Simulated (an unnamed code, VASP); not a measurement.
# Cross-check of GeF2 between VASP and the unnamed code

Wanted: the spread between two codes on one cell, functional and k mesh. The cell is taken from a series of runs on this material, whose earlier steps may have relaxed, scaled, displaced or heated it; both programs get it as it stands.

Main program and level: unnamed code; plane waves, with VASP 6.6.1 beside it; PBE.

### 1. Set-up

The cell holds 3 atoms: 1 Ge and 2 F. Cell: a = 3.593 Å, b = 3.566 Å, c = 27.600 Å, α = 90.0°, β = 90.0°, γ = 120.2°. Vacuum lies along c.

As a file:

```
Ge F
1.0
     3.59318    0.00000    0.00000
    -1.79659    3.08067    0.00000
     0.00000    0.00000   27.60000
Ge F
1 2
Cartesian
  0.0000 0.0000 10.0000
  0.0000 2.0559 10.9890
  1.7966 1.0248 9.0110
```

### 2. VASP: zone-centre phonons, PBE, pair 1

Second derivatives magnify differences that forces hide, and they need a tight electronic threshold.

Lines of VASP's logs that name or quote its potential files are left out.

File INCAR:

```
SYSTEM = GeF2
PREC = Accurate
ENCUT = 600
EDIFF = 1E-08
NELM = 120
ISMEAR = 0
SIGMA = 0.01
LREAL = .FALSE.
ALGO = Normal
GGA = PE
NBANDS = 20
LORBIT = 11
LWAVE = .FALSE.
LCHARG = .FALSE.
ISIF = 2
IBRION = 8
LASPH = .TRUE.
GGA_COMPAT = .FALSE.
EFERMI = MIDGAP
NELMDL = -8
KPAR = 2
```

File POSCAR:

```
GeF2
1.0
    3.5931813012      0.0000000000      0.0000000000
   -1.7965906506      3.0806684244      0.0000000000
    0.0000000000      0.0000000000     27.6000000000
Ge F
1 2
Direct
    0.0000000000      0.0000000000      0.3623188406
    0.3336725826      0.6673451651      0.3981538000
    0.6663274174      0.3326548349      0.3264838812
```

File KPOINTS:

```
Automatic mesh
0
Gamma
9 9 1
0 0 0
```

PAW data sets: Ge_d and F (PBE family, release 64).

On the command line:

```bash
> mpirun -np 2 vasp_std
```

Numbers of over 12 decimals in the logs are rounded to 6 here.

Output:

```text
[banner, memory and clock lines left out]
running    2 mpi-ranks, on    1 nodes
 distrk:  each k-point on    1 cores,    2 groups
 distr:  one band on    1 cores,    1 groups

 POSCAR found type information on POSCAR GeF
 POSCAR found :  2 types and       3 ions
 LDA part: xc-table for (Slater+PW92), standard interpolation
 POSCAR, INCAR and KPOINTS ok, starting setup
 FFT: planning ... GRIDC
 FFT: planning ... GRID_SOFT
 FFT: planning ... GRID
 WAVECAR not read
 entering main loop
       N       E                     dE             d eps       ncg     rms          rms(c)
DAV:   1     0.289060108914E+03    0.28906E+03   -0.12938E+04  1052   0.144E+03
DAV:   2     0.334908202463E+02   -0.25557E+03   -0.24557E+03  1412   0.317E+02
DAV:   3    -0.141695093006E+02   -0.47660E+02   -0.47069E+02  1360   0.157E+02
DAV:   4    -0.154712118444E+02   -0.13017E+01   -0.12991E+01  1328   0.337E+01
DAV:   5    -0.154901958223E+02   -0.18984E-01   -0.18982E-01  1236   0.394E+00
DAV:   6    -0.154907054747E+02   -0.50965E-03   -0.50965E-03  1464   0.596E-01
DAV:   7    -0.154907128732E+02   -0.73985E-05   -0.73985E-05  1268   0.565E-02
DAV:   8    -0.154907132544E+02   -0.38119E-06   -0.38114E-06  1532   0.132E-02    0.768E+00
DAV:   9    -0.137585350665E+02    0.17322E+01   -0.97008E+00  1388   0.324E+01    0.281E+00
DAV:  10    -0.137393866410E+02    0.19148E-01   -0.39917E-01  1076   0.429E+00    0.163E+00
DAV:  11    -0.137255370152E+02    0.13850E-01   -0.10124E-01  1088   0.332E+00    0.309E-01
DAV:  12    -0.137254170472E+02    0.11997E-03   -0.15021E-02  1332   0.126E+00    0.102E-01
DAV:  13    -0.137263173631E+02   -0.90032E-03   -0.13486E-03  1032   0.377E-01    0.320E-02
DAV:  14    -0.137263849014E+02   -0.67538E-04   -0.11049E-04  1268   0.114E-01    0.100E-02
[...]
DAV:  20    -0.137265221375E+02   -0.20493E-05   -0.21622E-08  1132   0.940E-04    0.204E-04
DAV:  21    -0.137265246546E+02   -0.25171E-05   -0.54929E-08   956   0.175E-03    0.116E-04
DAV:  22    -0.137265255433E+02   -0.88866E-06   -0.11325E-08  1112   0.116E-03    0.656E-05
DAV:  23    -0.137265258832E+02   -0.33992E-06   -0.33211E-09   920   0.275E-04    0.350E-05
DAV:  24    -0.137265259633E+02   -0.80116E-07   -0.24759E-10  1060   0.330E-04    0.938E-06
DAV:  25    -0.137265259891E+02   -0.25800E-07    0.91285E-11   864   0.832E-05    0.565E-06
DAV:  26    -0.137265260182E+02   -0.29100E-07   -0.23729E-11   972   0.710E-05    0.520E-06
DAV:  27    -0.137265260266E+02   -0.83378E-08    0.14130E-10   852   0.462E-05
   1 F= -.13726526E+02 E0= -.13726526E+02  d E =0.000000E+00
 Linear response reoptimize wavefunctions to high precision
DAV:   1    -0.137265260254E+02    0.11237E-08    0.17552E-10   812   0.298E-05
DAV:   2    -0.137265260254E+02   -0.36380E-11    0.16764E-10   712   0.141E-05
 Linear response DOF=           6
 Linear response progress:
  Degree of freedom:   1/  6
       N       E                     dE             d eps       ncg     rms          rms(c)
RMM:   1    -0.186227332156E+00   -0.18623E+00    0.24146E+00  1208   0.318E+01
RMM:   2    -0.190790354127E+00   -0.45630E-02   -0.97277E-03  1825   0.780E-01    0.816E-02
RMM:   3    -0.190340723511E+00    0.44963E-03   -0.96405E-04  1911   0.250E-01    0.434E-02
RMM:   4    -0.189772708045E+00    0.56802E-03   -0.20424E-04  1996   0.132E-01    0.813E-03
RMM:   5    -0.189746493955E+00    0.26214E-04   -0.36219E-05  2126   0.533E-02    0.330E-03
RMM:   6    -0.189734988284E+00    0.11506E-04   -0.83715E-06  2092   0.262E-02    0.665E-04
RMM:   7    -0.189736436660E+00   -0.14484E-05   -0.33407E-06  2138   0.138E-02    0.372E-04
RMM:   8    -0.189737579648E+00   -0.11430E-05   -0.14271E-06  2137   0.779E-03    0.298E-04
RMM:   9    -0.189745944777E+00   -0.83651E-05   -0.50514E-07  2132   0.467E-03    0.279E-04
RMM:  10    -0.189742382060E+00    0.35627E-05   -0.17814E-06  2141   0.302E-03    0.106E-04
RMM:  11    -0.189742781560E+00   -0.39950E-06   -0.11779E-06  2192   0.194E-03    0.113E-04
RMM:  12    -0.189742839866E+00   -0.58306E-07   -0.96577E-07  2221   0.132E-03    0.141E-04
RMM:  13    -0.189743278545E+00   -0.43868E-06   -0.56576E-07  2241   0.927E-04    0.125E-04
 first order change of Fermi-energy  -0.10335E-03
 force on displaced ion       1 direction 1 :   2.163   0.000   0.000
 Linear response progress:
  Degree of freedom:   2/  6
       N       E                     dE             d eps       ncg     rms          rms(c)
RMM:   1    -0.186130271924E+00   -0.18613E+00    0.23994E+00  1213   0.317E+01
RMM:   2    -0.190697801598E+00   -0.45675E-02   -0.97115E-03  1835   0.750E-01    0.816E-02
RMM:   3    -0.190234591173E+00    0.46321E-03   -0.93907E-04  1906   0.241E-01    0.436E-02
RMM:   4    -0.189664963827E+00    0.56963E-03   -0.20894E-04  2018   0.132E-01    0.837E-03
RMM:   5    -0.189644234456E+00    0.20729E-04   -0.35910E-05  2187   0.536E-02    0.467E-03
RMM:   6    -0.189632857337E+00    0.11377E-04   -0.80865E-06  2146   0.265E-02    0.106E-03
RMM:   7    -0.189630439719E+00    0.24176E-05   -0.30578E-06  2180   0.136E-02    0.542E-04
RMM:   8    -0.189632306316E+00   -0.18666E-05   -0.13737E-06  2167   0.776E-03    0.204E-04
RMM:   9    -0.189634907673E+00   -0.26014E-05   -0.10059E-06  2157   0.433E-03    0.171E-04
RMM:  10    -0.189636228552E+00   -0.13209E-05   -0.50195E-07  2211   0.267E-03    0.117E-04
[...]
RMM:   2    -0.215074291155E+00   -0.44296E-02   -0.71625E-03  1856   0.829E-01    0.731E-02
RMM:   3    -0.215015472827E+00    0.58818E-04   -0.61431E-04  2020   0.310E-01    0.756E-02
RMM:   4    -0.215011414414E+00    0.40584E-05   -0.25239E-04  2054   0.131E-01    0.415E-02
RMM:   5    -0.214895255290E+00    0.11616E-03   -0.24834E-04  2096   0.106E-01    0.124E-02
RMM:   6    -0.214988391207E+00   -0.93136E-04   -0.19964E-05  2180   0.309E-02    0.567E-03
RMM:   7    -0.215056768768E+00   -0.68378E-04   -0.49352E-06  2069   0.121E-02    0.214E-03
RMM:   8    -0.215083799332E+00   -0.27031E-04   -0.42801E-06  2084   0.884E-03    0.134E-03
RMM:   9    -0.215097915674E+00   -0.14116E-04   -0.31729E-06  2044   0.666E-03    0.816E-04
RMM:  10    -0.215099979890E+00   -0.20642E-05   -0.14348E-07  2164   0.355E-03    0.416E-04
RMM:  11    -0.215097356543E+00    0.26233E-05    0.14493E-06  2071   0.194E-03    0.147E-04
RMM:  12    -0.215097255079E+00    0.10146E-06    0.22854E-07  2132   0.875E-04    0.109E-04
RMM:  13    -0.215098017664E+00   -0.76258E-06   -0.72123E-07  2122   0.687E-04    0.556E-05
RMM:  14    -0.215098259116E+00   -0.24145E-06   -0.69404E-07  2142   0.275E-04    0.345E-05
RMM:  15    -0.215098206755E+00    0.52360E-07   -0.30427E-07  2124   0.165E-04    0.145E-05
RMM:  16    -0.215098167489E+00    0.39266E-07   -0.37900E-07  2110   0.117E-04    0.577E-06
RMM:  17    -0.215098122270E+00    0.45219E-07   -0.32905E-07  2121   0.601E-05    0.317E-06
RMM:  18    -0.215098111291E+00    0.10979E-07   -0.96118E-08  2067   0.547E-05    0.138E-06
RMM:  19    -0.215098120784E+00   -0.94927E-08   -0.31644E-08  2099   0.142E-05    0.633E-07
 first order change of Fermi-energy  -0.93658E-03
 force on displaced ion       1 direction 3 :  -0.000  -0.106  -7.409
 Linear response progress:
  Degree of freedom:   4/  6
       N       E                     dE             d eps       ncg     rms          rms(c)
RMM:   1    -0.534701577899E+00   -0.53470E+00    0.69044E-01  3525   0.446E+00
RMM:   2    -0.529742822006E+00    0.49588E-02   -0.99424E-03  2888   0.741E-01    0.902E-02
RMM:   3    -0.530896580161E+00   -0.11538E-02   -0.55040E-04  2879   0.181E-01    0.492E-02
RMM:   4    -0.532187393438E+00   -0.12908E-02   -0.18918E-04  2812   0.103E-01    0.102E-02
RMM:   5    -0.532339205853E+00   -0.15181E-03   -0.20022E-05  3180   0.329E-02    0.401E-03
RMM:   6    -0.532247490468E+00    0.91715E-04   -0.25653E-06  3096   0.126E-02    0.839E-04
RMM:   7    -0.532263785573E+00   -0.16295E-04   -0.36826E-07  3104   0.476E-03    0.306E-04
RMM:   8    -0.532267799753E+00   -0.40142E-05   -0.10906E-07  3270   0.231E-03    0.510E-05
RMM:   9    -0.532267741194E+00    0.58559E-07    0.65348E-08  3262   0.793E-04    0.318E-05
RMM:  10    -0.532267498946E+00    0.24225E-06    0.22246E-08  3384   0.342E-04    0.124E-05
RMM:  11    -0.532267554055E+00   -0.55109E-07    0.74696E-09  3284   0.163E-04    0.641E-06
RMM:  12    -0.532267554068E+00   -0.13474E-10    0.64133E-09  3360   0.873E-05    0.382E-06
 first order change of Fermi-energy   0.43339E-03
 force on displaced ion       2 direction 1 :  -0.974   0.019   0.010
 Linear response progress:
  Degree of freedom:   5/  6
       N       E                     dE             d eps       ncg     rms          rms(c)
RMM:   1    -0.534693020947E+00   -0.53469E+00    0.68996E-01  2148   0.447E+00
RMM:   2    -0.529596704626E+00    0.50963E-02   -0.10124E-02  1768   0.747E-01    0.903E-02
RMM:   3    -0.530751445653E+00   -0.11547E-02   -0.53790E-04  1758   0.175E-01    0.493E-02
RMM:   4    -0.532042220326E+00   -0.12908E-02   -0.18337E-04  1737   0.998E-02    0.103E-02
RMM:   5    -0.532194139459E+00   -0.15192E-03   -0.19216E-05  2004   0.314E-02    0.422E-03
RMM:   6    -0.532130915283E+00    0.63224E-04   -0.18806E-06  1948   0.110E-02    0.979E-04
RMM:   7    -0.532114990782E+00    0.15925E-04   -0.31890E-07  1994   0.450E-03    0.502E-04
RMM:   8    -0.532126595631E+00   -0.11605E-04   -0.92905E-08  1915   0.224E-03    0.101E-04
RMM:   9    -0.532127156265E+00   -0.56063E-06   -0.12600E-08  2040   0.855E-04    0.428E-05
RMM:  10    -0.532126472227E+00    0.68404E-06   -0.24403E-09  1997   0.357E-04    0.144E-05
RMM:  11    -0.532126569917E+00   -0.97690E-07   -0.65364E-10  1991   0.176E-04    0.730E-06
RMM:  12    -0.532126576740E+00   -0.68230E-08    0.27514E-09  1929   0.101E-04    0.336E-06
 first order change of Fermi-energy  -0.32998E-01
 force on displaced ion       2 direction 2 :   0.000  -1.087  -0.050
 Linear response progress:
  Degree of freedom:   6/  6
       N       E                     dE             d eps       ncg     rms          rms(c)
RMM:   1    -0.566951144898E+00   -0.56695E+00    0.58879E-01  2092   0.433E+00
RMM:   2    -0.560949803371E+00    0.60013E-02   -0.10839E-02  1879   0.736E-01    0.820E-02
RMM:   3    -0.561897779627E+00   -0.94798E-03   -0.52134E-04  1809   0.142E-01    0.506E-02
RMM:   4    -0.562551737593E+00   -0.65396E-03   -0.17782E-04  1946   0.847E-02    0.202E-02
RMM:   5    -0.562935833547E+00   -0.38410E-03   -0.47334E-05  1928   0.397E-02    0.794E-03
RMM:   6    -0.562903291167E+00    0.32542E-04   -0.73197E-06  1836   0.171E-02    0.312E-03
RMM:   7    -0.562838988353E+00    0.64303E-04   -0.19340E-06  2036   0.821E-03    0.160E-03
RMM:   8    -0.562806351259E+00    0.32637E-04   -0.21305E-06  1883   0.618E-03    0.967E-04
RMM:   9    -0.562799189760E+00    0.71615E-05   -0.62310E-07  1942   0.294E-03    0.508E-04
RMM:  10    -0.562795415304E+00    0.37745E-05   -0.57049E-07  2009   0.247E-03    0.320E-04
RMM:  11    -0.562788555527E+00    0.68598E-05   -0.30541E-07  2013   0.158E-03    0.168E-04
RMM:  12    -0.562785768351E+00    0.27872E-05   -0.12431E-07  2155   0.934E-04    0.130E-04
RMM:  13    -0.562785816702E+00   -0.48352E-07   -0.10114E-07  2039   0.580E-04    0.529E-05
RMM:  14    -0.562785669990E+00    0.14671E-06    0.16253E-07  2099   0.213E-04    0.290E-05
RMM:  15    -0.562784907466E+00    0.76252E-06   -0.17623E-07  2141   0.226E-04    0.152E-05
RMM:  16    -0.562784948036E+00   -0.40571E-07   -0.17950E-07  2075   0.627E-05    0.104E-05
RMM:  17    -0.562784968739E+00   -0.20703E-07    0.12291E-08  2099   0.103E-04    0.384E-06
RMM:  18    -0.562784911249E+00    0.57490E-07    0.38412E-10  2093   0.490E-05    0.243E-06
RMM:  19    -0.562784906213E+00    0.50365E-08   -0.12276E-08  2077   0.321E-05    0.109E-06
 first order change of Fermi-energy  -0.20884E+01
 force on displaced ion       2 direction 3 :   0.000  -0.043  -4.217
 Linear response finished
```

OUTCAR, selected parts (step 2):

```text
ion  position               nearest neighbor table
   1  0.000  0.000  0.362-   3 2.28   2 2.28   3 2.29   2 2.29   3 2.29   2 2.29
   2  0.334  0.667  0.398-   1 2.28   1 2.29   1 2.29
   3  0.666  0.333  0.326-   1 2.28   1 2.29   1 2.29

  LATTYP: Found a base centered orthorhombic cell.
 ALAT       =     3.5931813012
 B/A-ratio  =     1.7147302995
 C/A-ratio  =     7.6812155264

 Subroutine GETGRP returns: Found  4 space group operations
 (whereof  2 operations were pure point group operations)

The static configuration has the point symmetry C_1h.
 The point group associated with its full space group is C_2h.

 Found     25 irreducible k-points:

   k-points           NKPTS =     25   k-points in BZ     NKDIM =     25   number of bands    NBANDS=     20

   dimension x,y,z NGX =    30 NGY =   28 NGZ =  224
   dimension x,y,z NGXF=    60 NGYF=   56 NGZF=  448

   ENCUT  =  600.0 eV  44.10 Ry    6.64 a.u.   7.18  7.12 55.12*2*pi/ulx,y,z

   NELECT =      28.0000    total number of electrons

 k-points in reciprocal lattice and weights: Automatic mesh
   0.00000000  0.00000000  0.00000000       0.012
   0.11111111  0.00000000  0.00000000       0.049
   0.22222222  0.00000000  0.00000000       0.049
   0.33333333 -0.00000000  0.00000000       0.049
   0.44444444  0.00000000  0.00000000       0.049
   0.00000000  0.11111111  0.00000000       0.025
   0.11111111  0.11111111  0.00000000       0.049
   0.22222222  0.11111111  0.00000000       0.049
   0.33333333  0.11111111  0.00000000       0.049
[...]
0.00000000  0.44444444  0.00000000       0.025
   0.11111111  0.44444444  0.00000000       0.025

 average (electrostatic) potential at core
       1 -84.2122       2 -84.0053       3 -84.0053

  Total        0.0576650      0.2120272     -0.0879756      0.0000000      0.0020926      0.0000000
  in kB        0.3024055      1.1119085     -0.4613597      0.0000000      0.0109741      0.0000000
  external PRESSURE =       0.3176515 kB  Pullay stress =       0.0000000 kB

  energy-cutoff  :      600.00
  volume of cell :      305.52
      direct lattice vectors                 reciprocal lattice vectors
     3.593181301  0.000000000  0.000000000     0.278304910  0.162302439  0.000000000
    -1.796590651  3.080668424  0.000000000     0.000000000  0.324604879  0.000000000
     0.000000000  0.000000000 27.600000000     0.000000000  0.000000000  0.036231884

 POSITION                                       TOTAL-FORCE (eV/Angst)
 -----------------------------------------------------------------------------------
      0.00000      0.00000     10.00000        -0.000000      0.000000      0.000000
      0.00000      2.05587     10.98904        -0.000000      0.000885      0.008023
      1.79659      1.02480      9.01096         0.000000     -0.000885     -0.008023
 -----------------------------------------------------------------------------------
    total drift:                               -0.000004      0.000004      0.000120

 Eigenvectors and eigenvalues of the dynamical matrix
 ----------------------------------------------------

   1 f  =    8.540049 THz    53.658708 2PiTHz  284.865357 cm-1    35.318787 meV
             X         Y         Z           dx          dy          dz
      0.000000  0.000000 10.000000    -0.000000   -0.006319   -0.584774
      0.000000  2.055869 10.989045     0.000000    0.006387    0.573549
      1.796591  1.024799  9.010955    -0.000000    0.006387    0.573549

   2 f  =    7.779898 THz    48.882542 2PiTHz  259.509470 cm-1    32.175059 meV
             X         Y         Z           dx          dy          dz
      0.000000  0.000000 10.000000    -0.000000    0.000000    0.000000
      0.000000  2.055869 10.989045     0.000000    0.019502    0.706838
      1.796591  1.024799  9.010955    -0.000000   -0.019502   -0.706838

   3 f  =    6.483422 THz    40.736543 2PiTHz  216.263687 cm-1    26.813268 meV
             X         Y         Z           dx          dy          dz
      0.000000  0.000000 10.000000     0.000000    0.000000   -0.000000
      0.000000  2.055869 10.989045    -0.000000    0.706838   -0.019502
      1.796591  1.024799  9.010955     0.000000   -0.706838    0.019502

   4 f  =    6.309108 THz    39.641295 2PiTHz  210.449193 cm-1    26.092363 meV
             X         Y         Z           dx          dy          dz
      0.000000  0.000000 10.000000     0.000000   -0.000000    0.000000
      0.000000  2.055869 10.989045     0.707107    0.000000   -0.000000
      1.796591  1.024799  9.010955    -0.707107   -0.000000    0.000000

   5 f  =    0.064471 THz     0.405084 2PiTHz    2.150528 cm-1     0.266631 meV
             X         Y         Z           dx          dy          dz
      0.000000  0.000000 10.000000     0.818204    0.000000   -0.000000
      0.000000  2.055869 10.989045     0.406535    0.000000   -0.000000
      1.796591  1.024799  9.010955     0.406535    0.000000   -0.000000

   6 f  =    0.012379 THz     0.077778 2PiTHz    0.412913 cm-1     0.051195 meV
             X         Y         Z           dx          dy          dz
      0.000000  0.000000 10.000000     0.000000   -0.809049   -0.067283
      0.000000  2.055869 10.989045     0.000000   -0.411447   -0.034175
      1.796591  1.024799  9.010955     0.000000   -0.411447   -0.034175

   7 f/i=    0.013239 THz     0.083182 2PiTHz    0.441600 cm-1     0.054751 meV
             X         Y         Z           dx          dy          dz
      0.000000  0.000000 10.000000     0.000000   -0.066758    0.808369
      0.000000  2.055869 10.989045     0.000000   -0.034691    0.412114
      1.796591  1.024799  9.010955     0.000000   -0.034691    0.412114

   8 f/i=    4.623968 THz    29.053246 2PiTHz  154.238958 cm-1    19.123185 meV
             X         Y         Z           dx          dy          dz
      0.000000  0.000000 10.000000    -0.000000   -0.583904    0.007134
      0.000000  2.055869 10.989045     0.000000    0.573992   -0.005972
      1.796591  1.024799  9.010955     0.000000    0.573992   -0.005972

   9 f/i=    4.693914 THz    29.492732 2PiTHz  156.572119 cm-1    19.412460 meV
             X         Y         Z           dx          dy          dz
      0.000000  0.000000 10.000000    -0.574928    0.000000   -0.000000
      0.000000  2.055869 10.989045     0.578558   -0.000000    0.000000
      1.796591  1.024799  9.010955     0.578558   -0.000000    0.000000

 ELASTIC MODULI CONTR FROM IONIC RELAXATION (kBar)
 Direction    XX          YY          ZZ          XY          YZ          ZX
 --------------------------------------------------------------------------------
 XX         -80.3044    -76.9503    -61.8450      0.0000      5.9309     -0.0000
 YY         -76.9503    -82.3462    -62.1160      0.0000     -8.9075     -0.0000
 ZZ         -61.8450    -62.1160    -48.5749      0.0000     -0.2692     -0.0000
 XY           0.0000      0.0000      0.0000     -0.5546     -0.0000      4.9428
 YZ           5.9309     -8.9075     -0.2692     -0.0000    -25.1638      0.0000
 ZX          -0.0000     -0.0000     -0.0000      4.9428      0.0000    -44.0536
 --------------------------------------------------------------------------------
```

(Continued in part 2 of 3.)

[Lines on the potential files, build, host, timing and source positions are cut from VASP's logs without a mark.]

[Logs are printed without paths, hosts, clocks, repeated set-up lines and the standing remarks that a program may print on its own settings, such as how far it seeks lower states.]

[Hosts, paths, dates, database ids (printed as entryN), source tags and the programs' standing remarks are cut or masked in the printed files.]

[VASP runs that did not converge can be left out without a line of their own.]
